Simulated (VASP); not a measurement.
Crystal: GeBr4.

```
Ge Br
1.0
    -3.08322    3.08322    4.82946
     3.08322   -3.08322    4.82946
     3.08322    3.08322   -4.82946
Ge Br
1 4
Direct
  0.00000 0.00000 0.00000
  0.78116 0.78116 0.56232
  0.21884 0.21884 0.43768
  0.78116 0.21884 0.00000
  0.21884 0.78116 0.00000
```

The cell was built by a generator and needn't be a form met in nature.

- Program: VASP 6.6.1
- Task: relaxation of cell and atoms
- Functional: PBE
- Potentials or basis: VASP PAW PBE potentials, release 64 (Ge_d, Br)
- Cutoff: 520 eV
- k mesh: 3 × 3 × 3
- Occupations: gaussian, width 0.15 eV
- Spin: no spin polarisation

At the start: pressure 40.1 GPa; volume 36.73 Å³/atom.

Where does the relaxation end?

Over 23 steps the energy falls by 2356.3 meV/atom and the volume is 48.53 Å³/atom (+32.1 %); space group I4/mmm (No. 139, to 0.05 Å).

The path:
| step | energy change (eV) | largest force (eV/Å) | pressure (GPa) | volume (Å³) |
| --- | --- | --- | --- | --- |
| 1 | 0.0000 | 16.9552 | 40.12 | 183.64 |
| 2 | 2.6703 | 0.3115 | -8.29 | 509.18 |
| 3 | -4.7387 | 0.3860 | -2.92 | 423.44 |
| 4 | -5.5956 | 0.4801 | -2.91 | 396.05 |
| 5 | -9.7197 | 0.8856 | -3.39 | 279.78 |
| 6 | -11.3797 | 0.8375 | -1.03 | 229.20 |
| 7 | -11.2621 | 0.5371 | 4.10 | 205.79 |
| 8 | -11.4839 | 0.6774 | -0.16 | 221.61 |
| 9 | -11.4998 | 0.4368 | 0.70 | 216.60 |
| 10 | -11.5016 | 0.4947 | 0.33 | 217.64 |
| 11 | -11.5546 | 0.4704 | 0.15 | 220.66 |
| 12 | -11.6389 | 0.4519 | -0.52 | 229.73 |
| 13 | -11.6502 | 0.4707 | -0.85 | 233.37 |
| 14 | -11.6886 | 0.3282 | -0.34 | 232.01 |
| 15 | -11.7162 | 0.0215 | 0.55 | 229.28 |
| 16 | -11.7169 | 0.0301 | 0.54 | 229.58 |
| 17 | -11.7307 | 0.0124 | 0.46 | 231.61 |
| 18 | -11.7579 | 0.1869 | 0.44 | 237.71 |
| 19 | -11.7804 | 0.1415 | -0.16 | 243.65 |
| 20 | -11.7804 | 0.1209 | 0.15 | 243.21 |
| 21 | -11.7804 | 0.1307 | -0.12 | 243.42 |
| 22 | -11.7812 | 0.0177 | 0.50 | 242.22 |
| 23 | -11.7815 | 0.0593 | 0.05 | 242.66 |

Final structure:
```cif
data_structure
_symmetry_space_group_name_H-M 'P 1'
_symmetry_Int_Tables_number 1
_cell_length_a 6.8921
_cell_length_b 6.8921
_cell_length_c 6.8921
_cell_angle_alpha 116.326
_cell_angle_beta 116.326
_cell_angle_gamma 96.491
_cell_volume 242.66
loop_
_atom_site_label
_atom_site_type_symbol
_atom_site_fract_x
_atom_site_fract_y
_atom_site_fract_z
_atom_site_occupancy
Ge1 Ge 0.00000 0.00000 0.00000 1
Br1 Br 0.76819 0.76819 0.53638 1
Br2 Br 0.23181 0.23181 0.46362 1
Br3 Br 0.76819 0.23181 0.00000 1
Br4 Br 0.23181 0.76819 0.00000 1
```

The PBE cell relaxation behind this (5 atoms in its input) took 5.7 min of wall time on one MPI rank of Intel Xeon Platinum 8488C (Sapphire Rapids). The command was `mpirun -np 1 vasp_std > vasp.out`. The host was shared, so the time is rough.
